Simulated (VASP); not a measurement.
VASP runs on Sn (beta) share one base input (PBE GGA, plane waves, VASP's PBE PAW potentials (set 64)) and change the settings named in each case.

**POSCAR**
```
Sn
1
   -2.9150000000     2.9150000000     1.5900000000
    2.9150000000    -2.9150000000     1.5900000000
    2.9150000000     2.9150000000    -1.5900000000
Sn
2
Direct
  0.2500000000   0.7500000000   0.5000000000
  0.0000000000   0.0000000000   0.0000000000
```

File KPOINTS:
```
Automatic mesh
0
Gamma
11 11 11
0 0 0
```

### INCAR
```
NELM=100   ! most electronic steps
LMAXMIX=4
ALGO=Normal   ! blocked Davidson
LCHARG=.FALSE.
SYSTEM=Sn
LWAVE=.FALSE.
GGA=PE   ! PBE
ISMEAR=1
EDIFF=1E-7   ! SCF stop (eV)
ENCUT=550
LREAL=.FALSE.
SIGMA=0.1
PREC=Accurate
LASPH=.TRUE.   ! aspherical one-centre terms
ISIF=2
```

POTCAR, in this order: Sn_d (PBE.64 set). Program: vasp_std.

```
change                     E (eV/atom)  P (GPa)  −TS (eV)  electronic steps
-------------------------  -----------  -------  --------  ----------------
base run                       -3.7951     2.68   -0.0003                13
NBANDS = 15, NEDOS = 601       -3.7936     2.68   -0.0006                16
NBANDS = 16, NEDOS = 601       -3.7951     2.67   -0.0003                11
NBANDS = 18, NEDOS = 601       -3.7951     2.68   -0.0003                13
NBANDS = 22, NEDOS = 601       -3.7951     2.67   -0.0003                11
NBANDS = 30, NEDOS = 601       -3.7951     2.69   -0.0003                13
NBANDS = 46, NEDOS = 601       -3.7951     2.69   -0.0003                13
NBANDS = 78, NEDOS = 601       -3.7951     2.69   -0.0003                12
NBANDS = 142, NEDOS = 601      -3.7951     2.69   -0.0003                12
```

The compound is Sn in the beta structure. The cell was not relaxed at this level.
